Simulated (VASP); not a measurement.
# CaAsH (I4mm) in VASP: single point with r2SCAN

Aim: the single point of CaAsH with r2SCAN.

All numbers are computed with VASP 6.6.1; they aren't measurements. Logs are shortened: lines on timing, memory, paths and dates and some standing lists are left out, and cuts for length are marked.

### Step 1. Starting point

The structure is tetragonal, space group I4mm (No. 107). The conventional cell has a = 4.241 Å, b = 4.241 Å, c = 6.870 Å, α = 90.00°, β = 90.00°, γ = 90.00°. Around Ca (site symmetry 4mm) lie 1 H at 2.40 Å. Around H (site symmetry 4mm) lie 1 As at 1.51 Å. As (site symmetry 4mm) has 1 H at 1.51 Å as nearest neighbours.

The cell was built by a generator and needn't be a form met in nature.

### Step 2. Single point, r2SCAN

POSCAR

```
CaAsH
1.0
    4.5598155760      0.0000000000      0.0000000000
    0.6153145440      4.5181086860      0.0000000000
    1.9722505160     -2.2590543430      2.9988495500
Ca H As
1 1 1
Direct
    0.0231283681      0.0231283681      0.0000000000
    0.6736316082      0.6736316082      0.0000000000
    0.4532410237      0.4532410237      0.0000000000
```

INCAR.step1

```
ALGO     = Normal         # electronic algorithm
EDIFF    = 1E-4           # SCF threshold, eV
ENCUT    = 520            # plane-wave cutoff, eV
GGA      = PE             # functional
ISMEAR   = 0              # smearing method
LASPH    = T              # aspherical terms in the spheres
LCHARG   = F              # write CHGCAR
LREAL    = F              # projectors in reciprocal space
LWAVE    = T              # write WAVECAR
NBANDS   = 15             # bands
NELM     = 80             # most SCF steps
PREC     = Accurate       # precision mode
SIGMA    = 0.01           # smearing width, eV
```

INCAR.step2

```
ALGO     = Normal         # electronic algorithm
EDIFF    = 1E-6           # SCF threshold, eV
ENCUT    = 520            # plane-wave cutoff, eV
ISIF     = 2              # what is computed and relaxed
ISMEAR   = 0              # smearing method
ISTART   = 1            
LASPH    = T              # aspherical terms in the spheres
LCHARG   = T              # write CHGCAR
LELF     = T              # ELF
LMIXTAU  = T            
LREAL    = F              # projectors in reciprocal space
LVHAR    = T            
LWAVE    = F              # write WAVECAR
METAGGA  = R2SCAN         # meta-GGA
NBANDS   = 15             # bands
NELM     = 80             # most SCF steps
PREC     = Accurate       # precision mode
SIGMA    = 0.01           # smearing width, eV
```

KPOINTS

```
k-points
0
Gamma
  8 8 8
```

Potentials or basis: VASP PAW PBE potentials, release 64 (Ca_sv, H, As).

Started as:

```console
$ cat potpaw_PBE.64/Ca_sv/POTCAR potpaw_PBE.64/H/POTCAR potpaw_PBE.64/As/POTCAR > POTCAR
$ cp INCAR.step1 INCAR
$ mpirun -np 1 vasp_std > vasp.out
$ cp INCAR.step2 INCAR
$ mpirun -np 1 vasp_std > vasp.out
```

OUTCAR:

```text
EDIFF = 1E-6
   ENCUT = 520
   ISIF = 2
   ISMEAR = 0
   ISTART = 1
   LASPH = T
   LREAL = F
   METAGGA = R2SCAN
   NELM = 80
   PREC = Accurate

 ion  position               nearest neighbor table
   1  0.023  0.023  0.000-   3 2.95   3 3.04   3 3.04   3 3.04   3 3.04
   2  0.674  0.674  0.000-   3 1.51
   3  0.453  0.453  0.000-   2 1.51   1 2.95   1 3.04   1 3.04   1 3.04   1 3.04

  LATTYP: Found a body centered tetragonal cell.
 ALAT       =     4.2410137050
 C/A-ratio  =     1.6198678941

  Lattice vectors:

 A1 = (   4.5598155760,  -0.0000000000,   0.0000000000)
 A2 = (   0.6153145440,   4.5181086860,   0.0000000000)
 A3 = (  -2.5875650600,  -2.2590543430,   2.9988495500)

Analysis of symmetry for initial positions (statically):
=====================================================================
 Subroutine PRICEL returns:
 Original cell was already a primitive cell.

 Routine SETGRP: Setting up the symmetry group for a
 body centered tetragonal supercell.

 Subroutine GETGRP returns: Found  8 space group operations
 (whereof  8 operations were pure point group operations)
 out of a pool of 16 trial point group operations.

The static configuration has the point symmetry C_4v.

Analysis of symmetry for dynamics (positions and initial velocities):
=====================================================================
 Subroutine PRICEL returns:
 Original cell was already a primitive cell.

 Routine SETGRP: Setting up the symmetry group for a
 body centered tetragonal supercell.

 Subroutine GETGRP returns: Found  8 space group operations
 (whereof  8 operations were pure point group operations)
 out of a pool of 16 trial point group operations.

The dynamic configuration has the point symmetry C_4v.

 Subroutine INISYM returns: Found  8 space group operations
 (whereof  8 operations are pure point group operations),
 and found     1 'primitive' translations

----------------------------------------------------------------------------------------

                                     Primitive cell

  volume of cell :      61.7815

  direct lattice vectors                    reciprocal lattice vectors
     4.559815576  0.000000000  0.000000000     0.219307115 -0.029867112 -0.166730605
     0.615314544  4.518108686  0.000000000     0.000000000  0.221331550  0.166730605
     1.972250516 -2.259054343  2.998849550     0.000000000  0.000000000  0.333461210

  length of vectors
     4.559815576  4.559815576  4.241013705     0.277104222  0.277104222  0.333461210

  position of ions in fractional coordinates (direct lattice)
     0.023128368  0.023128368  0.000000000
     0.673631608  0.673631608  0.000000000
     0.453241024  0.453241024  0.000000000

  ion indices of the primitive-cell ions
   primitive index   ion index
                 1           1
                 2           2
                 3           3

----------------------------------------------------------------------------------------

 KPOINTS: k-points

Automatic generation of k-mesh.
 Grid dimensions read from file:
 generate k-points for:    8    8    8

 Generating k-lattice:

  Cartesian coordinates                     Fractional coordinates (reciprocal lattice)
     0.027413389 -0.003733389 -0.020841326     0.125000000 -0.000000000  0.000000000
     0.000000000  0.027666444  0.020841326     0.000000000  0.125000000 -0.000000000
     0.000000000  0.000000000  0.041682651     0.000000000  0.000000000  0.125000000

  Length of vectors
     0.034638028  0.034638028  0.041682651

  Shift w.r.t. Gamma in fractional coordinates (k-lattice)
     0.000000000  0.000000000  0.000000000

 Subroutine IBZKPT returns following result:
 ===========================================

 Found     59 irreducible k-points:

 Following reciprocal coordinates:
            Coordinates               Weight
  0.000000  0.000000  0.000000      1.000000
  0.125000  0.000000 -0.000000      8.000000
  0.250000  0.000000 -0.000000      8.000000
  0.375000  0.000000 -0.000000      8.000000
  0.500000  0.000000 -0.000000      4.000000
  0.125000  0.125000 -0.000000      2.000000
[... 16 lines left out ...]
  0.250000  0.000000  0.125000      8.000000
  0.375000  0.000000  0.125000     16.000000
 [... further k-points ...]
   k-points           NKPTS =     59   k-points in BZ     NKDIM =     59   number of bands    NBANDS=     15
   number of dos      NEDOS =    301   number of ions     NIONS =      3
   total plane-waves  NPLWV =  41472
   dimension x,y,z NGX =    36 NGY =   36 NGZ =   32
   dimension x,y,z NGXF=    72 NGYF=   72 NGZF=   64
   ions per type =               1   1   1
   NGX,Y,Z   is equivalent  to a cutoff of  13.13, 13.13, 12.54 a.u.
   NGXF,Y,Z  is equivalent  to a cutoff of  26.25, 26.25, 25.09 a.u.
 SYSTEM =  unknown system
   PREC   = accura    normal or accurate (medium, high low for compatibility)
   ISTART =      1    job   : 0-new  1-cont  2-samecut
   ICHARG =      0    charge: 1-file 2-atom 10-const
   ISPIN  =      1    spin polarized calculation?
   LNONCOLLINEAR =      F non collinear calculations
   LSORBIT =      F    spin-orbit coupling
   LASPH  =      T    aspherical Exc in radial PAW
   ENCUT  =  520.0 eV  38.22 Ry    6.18 a.u.   8.48  8.48  7.89*2*pi/ulx,y,z
   NELM   =     80;   NELMIN=  2; NELMDL=  0     # of ELM steps
   EDIFF  = 0.1E-05   stopping-criterion for ELM
   LREAL  =      F    real-space projection
   EDIFFG = 0.1E-04   stopping-criterion for IOM
   NSW    =      0    number of steps for IOM
   IBRION =     -1    ionic relax: 0-MD 1-quasi-New 2-CG
   NFREE  =      0    steps in history (QN), initial steepest desc. (CG)
   ISIF   =      2    stress and relaxation
   ISYM   =      2    0-nonsym 1-usesym 2-fastsym
   POTIM  = 0.5000    time-step for ionic-motion
   TEBEG  =    0.0;   TEEND  =   0.0 temperature during run
   PSTRESS=    0.0 pullay stress
   NELECT =      16.0000    total number of electrons
   NUPDOWN=      -1.0000    fix difference up-down
   EMIN   =  10.00;   EMAX   =-10.00  energy-range for DOS
   EFERMI =   0.00;   METHOD = LEGACY
   ISMEAR =     0;   SIGMA  =   0.01  broadening in eV -4-tet -1-fermi 0-gaus
   EFERMI_NEDOS =   21; number of points for ismear=-14 and -15
   IALGO  =     38    algorithm
   IMIX   =      4    mixing-type and parameters
     AMIX     =   0.40;   BMIX     =  1.00
     AMIX_MAG =   1.60;   BMIX_MAG =  1.00
  volume/ion in A,a.u.               =      20.59       138.97
  Fermi-wavevector in a.u.,A,eV,Ry     =   1.043507  1.971942 14.815471  1.088906
  Thomas-Fermi vector in A             =   2.178219
   LORBIT       =      0    0 simple, 1 ext, 2 COOP (PROOUT), +10 PAW based schemes
   METAGGA = R2SCAN    functional components
   LHFCALC =     F    Hartree Fock is set to
   AEXX    =    0.0000 exact exchange contribution
   IVDW    =     0    specifies the selected vdW correction
   LEPSILON=     F    determine dielectric tensor
   LRPA    =     F    only Hartree local field effects (RPA)
 non-spin polarized calculation
 Gauss-broadening in eV      SIGMA  =   0.01
  energy-cutoff  :      520.00
  volume of cell :       61.78
 maximum number of plane-waves:      1678
 NGX is ok and might be reduce to    36
   NGX = 17   NGY = 17   NGZ = 15

 number of electron      15.9999999 magnetization

 Free energy of the ion-electron system (eV)
  ---------------------------------------------------
  ext. energy  EPLUGINS =         0.00000000
  ---------------------------------------------------
  free energy    TOTEN  =       -27.27226366 eV

  energy without entropy =      -27.27226366  energy(sigma->0) =      -27.27226366

 E-fermi :   2.6490     XC(G=0):  -9.0658

 val. band max:        2.5661601293   @ k =   0.0000   0.0000   0.0000
 cond. band min:       3.6375728306   @ k =   0.0000   0.0000   0.0000
 fundamental gap:      1.0714127013
 Fermi energy:         2.6490159889

 k-point     1 :       0.0000    0.0000    0.0000
  band No.  band energies     occupation
      1     -40.2381      2.00000
      2     -20.4779      2.00000
      3     -20.2925      2.00000
      4     -20.2924      2.00000
      5      -9.2230      2.00000
      6      -1.2786      2.00000
      7       2.5662      2.00000
      8       2.5662      2.00000
      9       3.6376      0.00000
     10       5.2864      0.00000
     11       5.9034      0.00000
     12       5.9128      0.00000
     13       5.9128      0.00000
     14       6.3865      0.00000
     15      10.8375      0.00000

 k-point     2 :       0.1250    0.0000   -0.0000
  band No.  band energies     occupation
      1     -40.2376      2.00000
      2     -20.4805      2.00000
      3     -20.3000      2.00000
      4     -20.2922      2.00000
      5      -9.1329      2.00000
      6      -1.4935      2.00000
      7       1.9193      2.00000
      8       2.3861      2.00000
      9       3.9620      0.00000
     10       5.4290      0.00000
     11       5.7996      0.00000
     12       5.8448      0.00000
     13       6.8163      0.00000
     14       6.9513      0.00000
     15      10.6361      0.00000

 k-point     3 :       0.2500    0.0000   -0.0000
  band No.  band energies     occupation
      1     -40.2366      2.00000
      2     -20.4870      2.00000
      3     -20.3176      2.00000
      4     -20.2918      2.00000
      5      -8.9006      2.00000
      6      -1.9948      2.00000
      7       0.9497      2.00000
      8       2.0134      2.00000
      9       4.5364      0.00000
     10       5.7224      0.00000
     11       6.0957      0.00000
     12       6.2293      0.00000
     13       7.9188      0.00000
     14       7.9555      0.00000
     15       9.5070      0.00000

 k-point     4 :       0.3750    0.0000   -0.0000
  band No.  band energies     occupation
      1     -40.2355      2.00000
      2     -20.4941      2.00000
      3     -20.3345      2.00000
      4     -20.2914      2.00000
      5      -8.6418      2.00000
      6      -2.4986      2.00000
      7       0.2910      2.00000
      8       1.7015      2.00000
      9       5.0093      0.00000
     10       6.3579      0.00000
     11       6.5950      0.00000
     12       6.7804      0.00000
     13       7.8232      0.00000
     14       8.6835      0.00000
     15       8.7785      0.00000
[... 307 lines left out ...]
 k-point    22 :       0.0000    0.0000    0.1250
  band No.  band energies     occupation
      1     -40.2374      2.00000
      2     -20.4798      2.00000
      3     -20.3010      2.00000
      4     -20.2968      2.00000
      5      -9.0987      2.00000
      6      -1.4043      2.00000
      7       1.5774      2.00000
      8       2.1890      2.00000
      9       3.8521      0.00000
     10       5.3200      0.00000
     11       5.9832      0.00000
     12       6.1909      0.00000
     13       6.3355      0.00000
     14       7.8940      0.00000
     15      11.0023      0.00000

 k-point    23 :       0.2500    0.0000    0.1250
  band No.  band energies     occupation
      1     -40.2371      2.00000
      2     -20.4854      2.00000
      3     -20.3017      2.00000
      4     -20.2985      2.00000
      5      -9.0068      2.00000
      6      -1.8784      2.00000
      7       1.6222      2.00000
      8       2.0086      2.00000
      9       4.5478      0.00000
     10       5.5160      0.00000
     11       6.1838      0.00000
     12       6.2184      0.00000
     13       6.5086      0.00000
     14       7.8710      0.00000
     15       9.7470      0.00000

 k-point    24 :       0.3750    0.0000    0.1250
  band No.  band energies     occupation
      1     -40.2360      2.00000
      2     -20.4921      2.00000
      3     -20.3174      2.00000
      4     -20.2991      2.00000
      5      -8.7772      2.00000
      6      -2.3318      2.00000
      7       0.8944      2.00000
      8       1.6317      2.00000
      9       5.2001      0.00000
     10       5.8382      0.00000
     11       6.2941      0.00000
     12       6.7811      0.00000
     13       7.3143      0.00000
     14       8.1863      0.00000
     15       9.1968      0.00000

 [... further k-points ...]
[... 5 lines left out ...]
  --------------------------------------------------------------------------------------
  -------------------------------------------------------------------------------------
  Total        0.0863713      0.0851273      0.0811400      0.0045671      0.0000000     -0.0000000
  in kB        2.2398621      2.2076019      2.1041993      0.1184394      0.0000000     -0.0000000
  external PRESSURE =       2.1838878 kB  Pullay stress =       0.0000000 kB

 VOLUME and BASIS-vectors are now :
 -----------------------------------------------------------------------------
  energy-cutoff  :      520.00
  volume of cell :       61.78
      direct lattice vectors                 reciprocal lattice vectors
     4.559815576  0.000000000  0.000000000     0.219307115 -0.029867112 -0.166730605
     0.615314544  4.518108686  0.000000000     0.000000000  0.221331550  0.166730605
     1.972250516 -2.259054343  2.998849550     0.000000000  0.000000000  0.333461210

 POSITION                                       TOTAL-FORCE (eV/Angst)
 -----------------------------------------------------------------------------------
      0.11969      0.10450      0.00000        -0.004698     -0.004101      0.000000
      3.48613      3.04354      0.00000         0.035221      0.030750     -0.000000
      2.34558      2.04779      0.00000        -0.030524     -0.026649      0.000000
 -----------------------------------------------------------------------------------
    total drift:                                0.000475      0.000414     -0.000000

  FREE ENERGIE OF THE ION-ELECTRON SYSTEM (eV)
  ---------------------------------------------------
  free  energy   TOTEN  =       -27.2722636627 eV

  energy  without entropy=      -27.2722636627  energy(sigma->0) =      -27.27226366
```

Run time: 2.9 min. Hardware: 1 thread of Intel Xeon Platinum 8259CL at 2.50GHz (Skylake/Cascade Lake), shared host; peak memory 0.24 GiB.

Results:

| Quantity | Value |
| --- | --- |
| Free energy | -27.2723 eV |
| Pressure | 0.2 GPa |
| Largest force | 0.047 eV/Å |
| Band gap on the k mesh | 1.07 eV, direct |

Forces on the atoms (eV/Å):
```
Ca  -0.005 -0.004  0.000
H    0.035  0.031  0.000
As  -0.031 -0.027  0.000
```

Caveat: the PAW data sets were made with another functional, which shifts forces and pressure a little. r2SCAN opens gaps a little over a GGA but as a rule still falls short of measured ones.
